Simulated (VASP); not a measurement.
# MnBr2 in VASP: single point with LDA+U

Aim: the single point of MnBr2 with LDA+U.

Program: VASP 6.6.1. These are calculated values, not measurements. Logs are shortened: lines on timing, memory, paths and dates and some standing lists are left out, and cuts for length are marked.

**1. The cell of the first run**

The cell holds a slab with vacuum, 3 atoms: a = 3.820 Å, b = 3.820 Å, c = 18.095 Å, α = 90.00°, β = 90.00°, γ = 120.00°.

**2. Single point, LDA+U, collinear spin, ferromagnetic start**

File INCAR:

```
  ALGO = Normal
  EDIFF = 1E-6
  ENCUT = 520
  GGA = CA
  ISIF = 2
  ISMEAR = -1
  ISPIN = 2
  LASPH = True
  LCHARG = False
  LDAU = True
  LDAUJ = 0 0
  LDAUL = 2 -1
  LDAUPRINT = 1
  LDAUTYPE = 2
  LDAUU = 2.4 0
  LMAXMIX = 4
  LORBIT = 11
  LREAL = False
  LWAVE = False
  MAGMOM = 4.5 0 0
  NBANDS = 24
  NELECT = 27.1
  NELM = 150
  PREC = Accurate
  SIGMA = 0.084
```

File KPOINTS:

```
k-points
0
Gamma
  10 10 1
```

File POSCAR:

```
MnBr2
1.0
    3.8199999750      0.0000000000      0.0000000000
   -1.9099999880      3.3082170210      0.0000000000
    0.0000000000      0.0000000000     18.0950000000
Mn Br
1 2
Direct
    0.0000000000      0.0000000000      0.5000000000
    0.6666666670      0.3333333330      0.5855210000
    0.3333333330      0.6666666670      0.4144790000
```

Potentials or basis: VASP PAW LDA potentials, release 64 (Mn_pv, Br).

Run with:

```console
$ cat potpaw_LDA.64/Mn_pv/POTCAR potpaw_LDA.64/Br/POTCAR > POTCAR
$ mpirun -np 1 vasp_std > vasp.out
```

OUTCAR:

```text
EDIFF = 1E-6
   ENCUT = 520
   GGA = CA
   ISIF = 2
   ISMEAR = -1
   ISPIN = 2
   LASPH = True
   LORBIT = 11
   LREAL = False
   NELECT = 27.1
   NELM = 150
   PREC = Accurate

 ion  position               nearest neighbor table
   1  0.000  0.000  0.500-   2 2.69   3 2.69   2 2.69   3 2.69   2 2.69   3 2.69
   2  0.667  0.333  0.586-   1 2.69   1 2.69   1 2.69
   3  0.333  0.667  0.414-   1 2.69   1 2.69   1 2.69

  LATTYP: Found a hexagonal cell.
 ALAT       =     3.8199999750
 C/A-ratio  =     4.7369110258

  Lattice vectors:

 A1 = (   3.8199999750,   0.0000000000,   0.0000000000)
 A2 = (  -1.9099999880,   3.3082170210,   0.0000000000)
 A3 = (   0.0000000000,   0.0000000000,  18.0950000000)

Analysis of symmetry for initial positions (statically):
=====================================================================
 Subroutine PRICEL returns:
 Original cell was already a primitive cell.

 Routine SETGRP: Setting up the symmetry group for a
 hexagonal supercell.

 Subroutine GETGRP returns: Found 12 space group operations
 (whereof 12 operations were pure point group operations)
 out of a pool of 24 trial point group operations.

The static configuration has the point symmetry D_3d.

Analysis of symmetry for dynamics (positions and initial velocities):
=====================================================================
 Subroutine PRICEL returns:
 Original cell was already a primitive cell.

 Routine SETGRP: Setting up the symmetry group for a
 hexagonal supercell.

 Subroutine GETGRP returns: Found 12 space group operations
 (whereof 12 operations were pure point group operations)
 out of a pool of 24 trial point group operations.

The dynamic configuration has the point symmetry D_3d.

Analysis of structural, dynamic, and magnetic symmetry:
=====================================================================
 Subroutine PRICEL returns:
 Original cell was already a primitive cell.

 Routine SETGRP: Setting up the symmetry group for a
 hexagonal supercell.

[... 163 lines left out ...]
  o =  0.9244  v =  0.6781 -0.3219 -0.0000 -0.4702  0.4642  0.0000  0.0000  0.0000  0.0000  0.0000      0.0000  0.0000  0.0000  0.0000  0.0000  0.0000  0.0000  0.0000  0.0000  0.0000
  o =  0.9244  v =  0.4642  0.4702 -0.0000 -0.3219 -0.6781  0.0000  0.0000  0.0000  0.0000  0.0000      0.0000  0.0000  0.0000  0.0000  0.0000  0.0000  0.0000  0.0000  0.0000  0.0000
  o =  0.9254  v =  0.0000 -0.0000  1.0000 -0.0000  0.0000  0.0000  0.0000  0.0000  0.0000  0.0000      0.0000  0.0000  0.0000  0.0000  0.0000  0.0000  0.0000  0.0000  0.0000  0.0000
  o =  0.9524  v = -0.4702 -0.4642 -0.0000 -0.6781 -0.3219  0.0000  0.0000  0.0000  0.0000  0.0000      0.0000  0.0000  0.0000  0.0000  0.0000  0.0000  0.0000  0.0000  0.0000  0.0000
  o =  0.9524  v =  0.3219 -0.6781  0.0000  0.4642 -0.4702  0.0000  0.0000  0.0000  0.0000  0.0000      0.0000  0.0000  0.0000  0.0000  0.0000  0.0000  0.0000  0.0000  0.0000  0.0000

 number of electron      27.1000010 magnetization       4.8999794

 Free energy of the ion-electron system (eV)
  ---------------------------------------------------
  ext. energy  EPLUGINS =         0.00000000
  ---------------------------------------------------
  free energy    TOTEN  =       -15.09976197 eV

  energy without entropy =      -15.08165757  energy(sigma->0) =      -15.09070977

 E-fermi :  -0.5008     XC(G=0):  -3.7299

 val. band max:       -0.5055991803   @ k =   0.4000   0.0000   0.0000
 cond. band min:      -0.3836422637   @ k =   0.3000  -0.0000   0.0000
 fundamental gap:      0.1219569166
 Fermi energy:        -0.5007741674

 spin component 1

 k-point     1 :       0.0000    0.0000    0.0000
  band No.  band energies     occupation
      1     -51.6983      1.00000
      2     -51.6983      1.00000
      3     -51.6760      1.00000
      4     -17.5910      1.00000
      5     -17.1054      1.00000
      6      -7.3840      1.00000
[... 367 lines left out ...]
     23       5.8446      0.00000
     24       6.2092      0.00000
 Fermi energy:        -0.5007741674

 spin component 2

 k-point     1 :       0.0000    0.0000    0.0000
  band No.  band energies     occupation
      1     -47.3431      1.00000
      2     -47.3431      1.00000
      3     -47.3251      1.00000
      4     -17.4591      1.00000
      5     -17.0029      1.00000
      6      -6.7823      1.00000
[... 367 lines left out ...]
     23       6.2022      0.00000
     24       6.3125      0.00000

------------------------ aborting loop because EDIFF is reached ----------------------------------------

  FORCE on cell =-STRESS in cart. coord.  units (eV):
  Direction    XX          YY          ZZ          XY          YZ          ZX
  --------------------------------------------------------------------------------------
  -------------------------------------------------------------------------------------
  Total       -0.9790577     -0.9790577     -1.0624508      0.0000000      0.0000000      0.0000000
  in kB       -6.8596651     -6.8596651     -7.4439502      0.0000000      0.0000000      0.0000000
  external PRESSURE =      -7.0544268 kB  Pullay stress =       0.0000000 kB

 VOLUME and BASIS-vectors are now :
 -----------------------------------------------------------------------------
  energy-cutoff  :      520.00
  volume of cell :      228.67
      direct lattice vectors                 reciprocal lattice vectors
     3.819999975  0.000000000  0.000000000     0.261780106  0.151138815  0.000000000
    -1.909999988  3.308217021  0.000000000     0.000000000  0.302277630  0.000000000
     0.000000000  0.000000000 18.095000000     0.000000000  0.000000000  0.055263885

 POSITION                                       TOTAL-FORCE (eV/Angst)
 -----------------------------------------------------------------------------------
      0.00000      0.00000      9.04750        -0.000000      0.000000      0.000000
      1.91000      1.10274     10.59500         0.000000     -0.000000     -0.404179
     -0.00000      2.20548      7.50000        -0.000000      0.000000      0.404179
 -----------------------------------------------------------------------------------
    total drift:                               -0.000000      0.000000      0.000000

  FREE ENERGIE OF THE ION-ELECTRON SYSTEM (eV)
  ---------------------------------------------------
  free  energy   TOTEN  =       -15.0997619738 eV

  energy  without entropy=      -15.0816575704  energy(sigma->0) =      -15.09070977

 total charge

# of ion       s       p       d       tot
------------------------------------------
    1        0.208   6.149   4.949  11.307
    2        1.612   3.243   0.018   4.872
    3        1.612   3.243   0.018   4.872
--------------------------------------------------
tot          3.432  12.635   4.985  21.051

 magnetization (x)

# of ion       s       p       d       tot
------------------------------------------
    1        0.027   0.020   4.381   4.428
    2        0.006   0.064   0.005   0.075
    3        0.006   0.064   0.005   0.075
--------------------------------------------------
tot          0.039   0.149   4.390   4.578
```

OSZICAR:

```text
N       E                     dE             d eps       ncg     rms          rms(c)
DAV:   1     0.177280281599E+03    0.17728E+03   -0.12345E+04  1584   0.863E+02
DAV:   2     0.442274584108E+01   -0.17286E+03   -0.16381E+03  1728   0.206E+02
DAV:   3    -0.146259965745E+02   -0.19049E+02   -0.18891E+02  1736   0.658E+01
[... 17 lines left out ...]
DAV:  21    -0.150997432838E+02   -0.51134E-05   -0.12946E-07  1232   0.200E-03    0.686E-04
DAV:  22    -0.150997486020E+02   -0.53183E-05   -0.10821E-07  1088   0.122E-03    0.477E-04
DAV:  23    -0.150997564148E+02   -0.78128E-05   -0.22929E-07  1088   0.139E-03    0.512E-04
DAV:  24    -0.150997601710E+02   -0.37562E-05   -0.12458E-07  1080   0.835E-04    0.197E-04
DAV:  25    -0.150997617560E+02   -0.15850E-05   -0.50422E-08  1024   0.559E-04    0.139E-04
DAV:  26    -0.150997619738E+02   -0.21773E-06   -0.60073E-09  1032   0.220E-04
   1 F= -.15099762E+02 E0= -.15090710E+02  d E =-.181044E-01  mag=     4.9000
```

Wall time 7.2 min (1 thread of AMD EPYC 7R43 (Zen 3), shared host); peak memory 0.28 GiB.

What came out:

```
Free energy                                           : -15.0998 eV
Largest force                                         : 0.404 eV/Å
Net moment                                            : 4.90 μB per cell
Site moments                                          : Mn +4.43; Br +0.07 μB
Valence electrons inside the program's atomic spheres : Mn 11.31; Br 4.87
```

Forces on the atoms (eV/Å):
```
Mn   0.000  0.000  0.000
Br   0.000  0.000 -0.404
Br   0.000  0.000  0.404
```

Levels at points of the mesh, in eV from the Fermi level:
Spin up:
| k point | band 13 | band 14 | band 15 | band 16 | band 17 | band 18 | band 19 | band 20 |
| --- | --- | --- | --- | --- | --- | --- | --- | --- |
| (0.00, 0.00, 0.00) | -3.43 | -3.43 | -2.29 | -2.29 | 0.97 | 2.36 | 2.66 | 3.02 |
| (0.50, 0.00, 0.00) | -4.50 | -4.47 | -2.64 | -2.46 | 1.81 | 3.07 | 4.74 | 4.81 |
Spin down:
```csv
k point,band 9,band 10,band 11,band 12,band 13,band 14
"(0.00, 0.00, 0.00)",-4.03,-3.30,-3.30,0.46,0.46,0.50
"(0.50, 0.00, 0.00)",-4.40,-4.29,-4.19,-0.05,1.02,1.06
```

Eigenvalues of the final occupation matrices:
| site | spin | trace | eigenvalues |
| --- | --- | --- | --- |
| site 1 d | 1 | 4.68 | 0.92 0.92 0.93 0.95 0.95 |
| site 1 d | 2 | 0.29 | 0.04 0.04 0.04 0.09 0.09 |

Caveat: the cell carries a net charge on a neutralising background, which shifts energy and pressure; the cell is charged against a uniform background, so pressure and absolute levels hang on convention; there is no dipole correction, which matters where the two faces differ.
